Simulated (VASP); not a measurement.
**HgGe with PBEsol: from relaxation to properties**

Aim: relax HgGe, then compute properties on the relaxed cell. The steps: rough relaxation of the start cell, full relaxation (PBEsol), single point with fields (PBEsol), bands along the symmetry lines (PBEsol), density of states (PBEsol) and vibrations at Γ (PBEsol). The cell is invented: it takes the structure of a Materials Project entry for TiZn (space group 221 there), with all of its atoms replaced by other elements, volume scaled by an estimate. It may not be a known or stable phase. The atoms of the start are displaced at random from the sites of a Pm-3m cell.

Calculated with VASP 6.6.1; PBEsol; plane waves and PAW (Hg, Ge_d); invented cell.

**1. Starting point**

Before any relaxation, the start is as follows. The structure is monoclinic, space group Cm (No. 8). That holds within 0.01 Å; VASP, at its tighter tolerance, finds 1 operation. Conventional cell: a = 4.702 Å, b = 4.702 Å, c = 3.325 Å, α = 90.00°, β = 90.00°, γ = 90.00°. Nearest to Hg lie 8 Ge at 2.87 to 2.89 Å. Nearest to Ge lie 8 Hg at 2.87 to 2.89 Å. It derives from TiZn. it takes the structure of a Materials Project entry for TiZn (space group 221 there), with all of its atoms replaced by other elements, volume scaled by an estimate. Farther neighbours are not listed.

**2. Rough relaxation of the start cell**

The start is only an estimate, so a cheap relaxation brings it near a minimum before any careful run. PBEsol restores the gradient expansion of exchange and is tuned for the cells of solids.

Contents of INCAR:

```
SYSTEM = HgGe
PREC = Normal
ENCUT = 410
EDIFF = 1E-05
NELM = 60
ISMEAR = -1
SIGMA = 0.05
LREAL = .FALSE.
ALGO = Fast
GGA = PS
NBANDS = 19
LORBIT = 11
LWAVE = .FALSE.
LCHARG = .FALSE.
IBRION = 2
NSW = 40
ISIF = 3
EDIFFG = -0.04
```

Contents of POSCAR:

```
HgGe
1.0
    3.3250590000      0.0000000000      0.0000000000
    0.0000000000      3.3250590000      0.0000000000
    0.0000000000      0.0000000000      3.3250590000
Hg Ge
1 1
Direct
   -0.0016900000      0.0009310000      0.0009100000
    0.5035020000      0.5021070000      0.4998830000
```

Contents of KPOINTS:

```
Automatic mesh
0
Gamma
5 5 5
0 0 0
```

The projector-augmented-wave data sets are Hg and Ge_d (PBE family, release 64).

On the command line:

```sh
$ mpirun -np 1 vasp_std
```

The program printed:

```text
[banner, memory and clock lines left out]
running    1 mpi-ranks, on    1 nodes
 distrk:  each k-point on    1 cores,    1 groups
 distr:  one band on    1 cores,    1 groups

 POSCAR found type information on POSCAR HgGe
 POSCAR found :  2 types and       2 ions
|                                                                             |
|               ----> ADVICE to this user running VASP <----                  |
|                                                                             |
|     You enforced a specific xc type in the INCAR file but a different       |
|     [... a line on the potential file left out ...]
|     I HOPE YOU KNOW WHAT YOU ARE DOING!                                     |
|                                                                             |

 LDA part: xc-table for (Slater+PW92), standard interpolation
 POSCAR, INCAR and KPOINTS ok, starting setup
 FFT: planning ... GRIDC
 FFT: planning ... GRID_SOFT
 FFT: planning ... GRID
 WAVECAR not read
 entering main loop
       N       E                     dE             d eps       ncg     rms          rms(c)
DAV:   1     0.173488954467E+03    0.17349E+03   -0.12120E+04  2773   0.290E+03
DAV:   2     0.107191058938E+02   -0.16277E+03   -0.15784E+03  2428   0.522E+02
DAV:   3    -0.459014926800E+01   -0.15309E+02   -0.15153E+02  2704   0.113E+02
DAV:   4    -0.487624685264E+01   -0.28610E+00   -0.28596E+00  2628   0.149E+01
DAV:   5    -0.487906836647E+01   -0.28215E-02   -0.28215E-02  2591   0.173E+00    0.737E+00
RMM:   6    -0.457132073322E+01    0.30775E+00   -0.67679E-01  2665   0.537E+00    0.603E+00
RMM:   7    -0.455521320247E+01    0.16108E-01   -0.40559E-02  2719   0.161E+00    0.295E+00
RMM:   8    -0.455004004069E+01    0.51732E-02   -0.55508E-03  2668   0.909E-01    0.219E-01
RMM:   9    -0.454994219185E+01    0.97849E-04   -0.82164E-04  2766   0.307E-01    0.863E-02
RMM:  10    -0.454993416798E+01    0.80239E-05   -0.98346E-05  2766   0.117E-01
   1 F= -.45499342E+01 E0= -.45382215E+01  d E =-.454993E+01
 curvature:   0.00 expect dE= 0.000E+00 dE for cont linesearch  0.000E+00
 trial: gam= 0.00000 g(F)=  0.302E-03 g(S)=  0.522E+00 ort = 0.000E+00 (trialstep = 0.100E+01)
 search vector abs. value=  0.522E+00
 bond charge predicted
       N       E                     dE             d eps       ncg     rms          rms(c)
DAV:   1    -0.144947117231E+02   -0.99448E+01   -0.18969E+02  2745   0.249E+02    0.315E+01
RMM:   2    -0.652600311020E+01    0.79687E+01   -0.14183E+01  2478   0.452E+01    0.126E+01
RMM:   3    -0.517812635570E+01    0.13479E+01   -0.22778E+00  2605   0.173E+01    0.107E+01
RMM:   4    -0.470446883513E+01    0.47366E+00   -0.60123E-01  2718   0.640E+00    0.191E+00
RMM:   5    -0.468241714801E+01    0.22052E-01   -0.99251E-02  2742   0.244E+00    0.465E-01
RMM:   6    -0.468331458266E+01   -0.89743E-03   -0.11272E-02  2768   0.961E-01    0.230E-01
RMM:   7    -0.468373420064E+01   -0.41962E-03   -0.26779E-03  2787   0.422E-01    0.112E-01
RMM:   8    -0.468376155273E+01   -0.27352E-04   -0.60550E-04  2748   0.229E-01    0.126E-02
RMM:   9    -0.468377117603E+01   -0.96233E-05   -0.11120E-04  2063   0.780E-02    0.173E-02
RMM:  10    -0.468377213761E+01   -0.96158E-06   -0.15871E-05  1800   0.337E-02
   2 F= -.46837721E+01 E0= -.46619122E+01  d E =-.133838E+00
 trial-energy change:   -0.133838  1 .order   -0.177480   -0.522062    0.167102
 step:   0.6741(harm=  0.7575)  dis= 0.00174  next Energy=    -4.712517 (dE=-0.163E+00)
 bond charge predicted
       N       E                     dE             d eps       ncg     rms          rms(c)
DAV:   1    -0.583619993357E+01   -0.11524E+01   -0.17353E+01  2775   0.569E+01    0.656E+00
RMM:   2    -0.487714248363E+01    0.95906E+00   -0.19221E+00  2518   0.159E+01    0.263E+00
RMM:   3    -0.474362095546E+01    0.13352E+00   -0.26504E-01  2635   0.508E+00    0.165E+00
RMM:   4    -0.471398783593E+01    0.29633E-01   -0.44178E-02  2776   0.159E+00    0.324E-01
RMM:   5    -0.471310726291E+01    0.88057E-03   -0.88761E-03  2724   0.988E-01    0.262E-01
RMM:   6    -0.471318965968E+01   -0.82397E-04   -0.25542E-03  2603   0.533E-01    0.844E-02
RMM:   7    -0.471319501709E+01   -0.53574E-05   -0.47139E-04  2835   0.210E-01    0.353E-02
RMM:   8    -0.471319798139E+01   -0.29643E-05   -0.96326E-05  2396   0.959E-02
   3 F= -.47131980E+01 E0= -.46939971E+01  d E =-.163264E+00
 curvature:  -0.33 expect dE=-0.276E-04 dE for cont linesearch -0.504E-06
 trial: gam= 0.00186 g(F)=  0.789E-04 g(S)=  0.391E-05 ort =-0.888E-03 (trialstep = 0.935E+00)
 search vector abs. value=  0.813E-04
 reached required accuracy - stopping structural energy minimisation
```

It took 8.6 s on 1 MPI rank of Intel Xeon 6975P-C (Granite Rapids), shared host; peak memory 0.13 GiB.

The logs omit lines about the potential files and the build; timing stands in the text.

OUTCAR, selected parts (step 2):

```text
ion  position               nearest neighbor table
   1  0.998  0.001  0.001-   2 2.87   2 2.87   2 2.87   2 2.87   2 2.89   2 2.89   2 2.89   2 2.89

  LATTYP: Found a simple cubic cell.
 ALAT       =     3.3250590000

 Subroutine GETGRP returns: Found  1 space group operations
 (whereof  1 operations were pure point group operations)

The static configuration has the point symmetry C_1 .

 Found     63 irreducible k-points:

   k-points           NKPTS =     63   k-points in BZ     NKDIM =     63   number of bands    NBANDS=     19

   dimension x,y,z NGX =    16 NGY =   16 NGZ =   16
   dimension x,y,z NGXF=    32 NGYF=   32 NGZF=   32

   ENCUT  =  410.0 eV  30.13 Ry    5.49 a.u.   5.49  5.49  5.49*2*pi/ulx,y,z

   NELECT =      26.0000    total number of electrons

 k-points in reciprocal lattice and weights: Automatic mesh
   0.00000000  0.00000000  0.00000000       0.008
   0.20000000  0.00000000  0.00000000       0.016
   0.00000000  0.20000000  0.00000000       0.016
   0.00000000  0.00000000  0.20000000       0.016
   0.40000000  0.00000000  0.00000000       0.016
   0.00000000  0.40000000  0.00000000       0.016
   0.00000000  0.00000000  0.40000000       0.016
   0.20000000  0.20000000  0.00000000       0.016
   0.00000000  0.20000000  0.20000000       0.016
[...]
-0.40000000 -0.40000000  0.40000000       0.016
   0.40000000 -0.40000000  0.40000000       0.016

 average (electrostatic) potential at core
       1 -38.7954       2 -74.4881

 E-fermi :   4.4055

 k-point     1 :       0.0000    0.0000    0.0000
  band No.  band energies     occupation
    ...
      7      -2.9681      2.00000
      8      -2.9679      2.00000
      9      -2.1074      2.00000
     10      -2.1072      2.00000
     11      -2.1071      2.00000
     12       4.7887      0.00094
     13       5.6079      0.00000
     14       5.6083      0.00000
     15       5.6110      0.00000
     16      11.7550      0.00000
    ...

 k-point     2 :       0.2000    0.0000    0.0000
  band No.  band energies     occupation
    ...
      8      -2.8323      2.00000
      9      -2.2684      2.00000
     10      -2.2684      2.00000
     11      -2.0968      2.00000
     12       1.8679      2.00000
     13       6.3001      0.00000
     14       6.3005      0.00000
     15       7.2601      0.00000
     16      11.7556      0.00000
     17      13.7359      0.00000
    ...

 k-point     3 :       0.0000    0.2000    0.0000
  band No.  band energies     occupation
    ...
      8      -2.8324      2.00000
      9      -2.2686      2.00000
     10      -2.2682      2.00000
     11      -2.0966      2.00000
     12       1.8664      2.00000
     13       6.3002      0.00000
     14       6.3029      0.00000
     15       7.2607      0.00000
     16      11.7550      0.00000
     17      13.7427      0.00000
    ...

  Total       -0.0121901     -0.0025334     -0.0013881      0.0000678     -0.0003457     -0.0015594
  in kB       -0.4673535     -0.0971262     -0.0532182      0.0025989     -0.0132544     -0.0597851
  external PRESSURE =      -0.2058993 kB  Pullay stress =       0.0000000 kB

  energy-cutoff  :      410.00
  volume of cell :       41.79
      direct lattice vectors                 reciprocal lattice vectors
     3.469971719 -0.000021809 -0.000050029     0.288186787  0.000001811  0.000004154
    -0.000021810  3.470315947 -0.000010278     0.000001811  0.288158201  0.000000853
    -0.000050028 -0.000010277  3.470389068     0.000004154  0.000000853  0.288152130

 POSITION                                       TOTAL-FORCE (eV/Angst)
 -----------------------------------------------------------------------------------
      3.46597      0.00367      0.00275         0.027358      0.006243     -0.005501
      1.74524      1.74200      1.73512        -0.027358     -0.006243      0.005501
 -----------------------------------------------------------------------------------
    total drift:                               -0.013931     -0.003871      0.002651

  FREE ENERGIE OF THE ION-ELECTRON SYSTEM (eV)
  ---------------------------------------------------
  free  energy   TOTEN  =        -4.7131979814 eV

  energy  without entropy=       -4.6747962015  energy(sigma->0) =       -4.69399709

 reached required accuracy - stopping structural energy minimisation

 total charge
# of ion       s       p       d       tot
------------------------------------------
    1        0.839   0.356   9.289  10.485
    2        1.296   0.821  10.006  12.124
--------------------------------------------------
tot          2.136   1.178  19.295  22.608

[... 3 further parts left out ...]
```

CONTCAR:

```
HgGe
   1.00000000000000
     3.4699717193941777   -0.0000218091731490   -0.0000500285005017
    -0.0000218095541759    3.4703159465536926   -0.0000102777013260
    -0.0000500280615684   -0.0000102772645366    3.4703890680842564
  Hg              Ge
     1     1
Direct
     0.9988478603716475    0.0010630585172350    0.0008054344034166
     0.5029641396283464    0.5019749414827687    0.4999875655965780
```

The k-mesh is coarse for a metal. This relaxation is a rough one on cheap settings, only to bring the start near its minimum. The PAW data sets were made with PBE, which is usual practice but a small mismatch for other functionals. After so large a change of volume the plane waves of the start cell no longer fit, so the final stress carries a basis-set error.

Relaxation path:

```tsv
step	energy less that of the first step (eV)	largest force (eV/Å)	pressure (GPa)	volume (Å³)
1	0.0000	0.0560	11.70	36.76
2	-0.1338	0.0069	-3.11	44.38
3	-0.1633	0.0286	-0.02	41.79
```

```tsv
cell as run	before	after	change
a (Å)	3.325	3.470	+4.4 %
b (Å)	3.325	3.470	+4.4 %
c (Å)	3.325	3.470	+4.4 %
volume (Å³/atom)	18.38	20.90	+13.7 %
```

Final coordinates:

```xyz
2
Lattice="3.4700 0.0000 -0.0001 0.0000 3.4703 0.0000 -0.0001 0.0000 3.4704" Properties=species:S:1:pos:R:3 pbc="T T T"
Hg   -0.0040    0.0037    0.0028
Ge    1.7452    1.7420    1.7351
```

This step gave:

| Property | Result |
| --- | --- |
| electrons | 26 |
| bands | 19 |
| irreducible k-points | 63 |
| symmetry operations | 1 |
| free energy (TOTEN) | -4.713 eV |
| energy at zero smearing | -4.694 eV |
| Fermi energy | 4.405 eV |
| pressure | -0.02059 GPa |
| metallic | yes |
| SCF cycles over all ionic steps | 28 |

It ends with a largest force of 0.029 eV/Å and a pressure of -0.02 GPa.

(Continued in part 2 of 4.)

[Lines on the potential files, build, host, timing and source positions are cut from VASP's logs without a mark.]

[Logs are printed without paths, hosts, clocks, repeated set-up lines and the standing remarks that a program may print on its own settings, such as how far it seeks lower states.]

[Hosts, paths, dates, database ids (printed as entryN), source tags and the programs' standing remarks are cut or masked in the printed files.]

[A measured line is paired with the nearest computed mode of its activity, which favours agreement.]

[In band tables of VASP the shares of atoms and orbitals are scaled to a sum of 1 inside the atoms' spheres.]
